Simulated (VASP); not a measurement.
Output of a VASP run:

**OSZICAR**
```
       N       E                     dE             d eps       ncg     rms          rms(c)
DAV:   1     0.204639867579E+03    0.20464E+03   -0.14647E+04   720   0.227E+03
DAV:   2     0.103706246428E+02   -0.19427E+03   -0.19224E+03   720   0.438E+02
DAV:   3    -0.772887894813E+01   -0.18100E+02   -0.18002E+02   808   0.143E+02
DAV:   4    -0.830214258618E+01   -0.57326E+00   -0.57265E+00   806   0.279E+01
DAV:   5    -0.832421699228E+01   -0.22074E-01   -0.22074E-01   984   0.505E+00    0.408E+00
DAV:   6    -0.821923078611E+01    0.10499E+00   -0.54937E-02   926   0.332E+00    0.232E+00
DAV:   7    -0.816723452103E+01    0.51996E-01   -0.85836E-02   800   0.329E+00    0.186E-01
DAV:   8    -0.816846229366E+01   -0.12278E-02   -0.81516E-03   764   0.117E+00    0.746E-02
DAV:   9    -0.816870838945E+01   -0.24610E-03   -0.36779E-04   868   0.154E-01    0.177E-02
DAV:  10    -0.816870833818E+01    0.51269E-07   -0.19598E-05   970   0.441E-02    0.727E-03
DAV:  11    -0.816870910659E+01   -0.76842E-06   -0.23709E-06   598   0.103E-02
   1 F= -.44583262E+01 E0= -.44583132E+01  d E =-.445833E+01
       N       E                     dE             d eps       ncg     rms          rms(c)
DAV:   1    -0.815949468679E+01    0.92137E-02   -0.81037E-02   792   0.518E+00    0.331E-01
DAV:   2    -0.815643444445E+01    0.30602E-02   -0.53736E-03   914   0.136E+00    0.147E-01
DAV:   3    -0.815573536400E+01    0.69908E-03   -0.20771E-03   934   0.804E-01    0.228E-02
DAV:   4    -0.815570652545E+01    0.28839E-04   -0.10417E-04   868   0.137E-01    0.519E-03
DAV:   5    -0.815570550809E+01    0.10174E-05   -0.34518E-06   676   0.273E-02    0.235E-03
DAV:   6    -0.815570592523E+01   -0.41714E-06   -0.10327E-06   418   0.141E-02
   2 F= -.44582959E+01 E0= -.44582864E+01  d E =0.302795E-04
       N       E                     dE             d eps       ncg     rms          rms(c)
DAV:   1    -0.816458133043E+01   -0.88758E-02   -0.27550E-02   792   0.304E+00    0.192E-01
DAV:   2    -0.816355985664E+01    0.10215E-02   -0.17989E-03   914   0.788E-01    0.854E-02
DAV:   3    -0.816331890465E+01    0.24095E-03   -0.70818E-04   936   0.469E-01    0.132E-02
DAV:   4    -0.816330197890E+01    0.16926E-04   -0.35675E-05   884   0.808E-02    0.309E-03
DAV:   5    -0.816330067992E+01    0.12990E-05   -0.92590E-07   402   0.165E-02    0.133E-03
DAV:   6    -0.816329991950E+01    0.76042E-06   -0.54158E-07   372   0.106E-02
   3 F= -.44583615E+01 E0= -.44583501E+01  d E =-.353317E-04
```

OUTCAR:
```
------------------------ aborting loop because EDIFF is reached ----------------------------------------
  FORCE on cell =-STRESS in cart. coord.  units (eV):
  Direction    XX          YY          ZZ          XY          YZ          ZX
  --------------------------------------------------------------------------------------
  Total        3.7092485      3.7092485      3.7092485      0.0000000      0.0000000      0.0000000
  in kB      100.1163345    100.1163345    100.1163345      0.0000000      0.0000000      0.0000000
  external PRESSURE =       0.1163345 kB  Pullay stress =     100.0000000 kB
  volume of cell :       59.36
      direct lattice vectors                 reciprocal lattice vectors
    -0.000000000  3.096139545  3.096139545    -0.161491429  0.161491429  0.161491429
     3.096139545  0.000000000  3.096139545     0.161491429 -0.161491429  0.161491429
     3.096139545  3.096139545 -0.000000000     0.161491429  0.161491429 -0.161491429
 POSITION                                       TOTAL-FORCE (eV/Angst)
 -----------------------------------------------------------------------------------
      0.00000      0.00000      0.00000         0.000000      0.000000      0.000000
      1.54807      1.54807      1.54807        -0.000000     -0.000000     -0.000000
 -----------------------------------------------------------------------------------
    total drift:                               -0.000000      0.000000      0.000000
  FREE ENERGIE OF THE ION-ELECTRON SYSTEM (eV)
  ---------------------------------------------------
  free  energy   TOTEN  =        -8.1632999195 eV

  energy  without entropy=       -8.1632771101  energy(sigma->0) =       -8.16328851
  enthalpy is  TOTEN    =        -4.4583615121 eV   P V=        3.7049384074

 reached required accuracy - stopping structural energy minimisation
```
(Selected blocks of OUTCAR.)

File POSCAR:
```
Sn
1
   -0.0000000000     3.0976554263     3.0976554263
    3.0976554263     0.0000000000     3.0976554263
    3.0976554263     3.0976554263    -0.0000000000
Sn
2
Direct
  0.0000000000   0.0000000000   0.0000000000
  0.2500000000   0.2500000000   0.2500000000
```

Q: Reconstruct the remaining input files.

A: Several could match; the one computed here: the input of the run itself, PBEsol GGA, plane waves, VASP's PBE PAW potentials (set 64).

**KPOINTS**
```
K-points
0
gamma
 7 7 7
```

INCAR:
```
# general
SYSTEM  = Sn
PREC    = Accurate
ENCUT   = 500   # plane-wave cut-off (eV)
LREAL   = .False.
LASPH   = .True.

# electronic loop
EDIFF   = 1E-6
NELM    = 100
ALGO    = Normal   # blocked Davidson
LMAXMIX = 4

# smearing
ISMEAR  = 0
SIGMA   = 0.05   # width (eV)

# functional
GGA     = PS

# ions
IBRION  = 2   # conjugate gradients
NSW     = 40   # most ionic steps
ISIF    = 3   # ions, shape and volume
EDIFFG  = -0.02
PSTRESS = 100   # kbar

# output
LWAVE   = .False.
LCHARG  = .False.
```

POTCAR, in this order: Sn_d (PBE.64 set). Program: vasp_std.

The compound is Sn in the diamond structure, grey tin, stable below 13 °C at ambient pressure. This run relaxes it under an external pressure of 10 GPa, where tin really takes denser structures, so the compressed diamond cell is hypothetical. Symmetry was kept, so distortions that lower it aren't found.
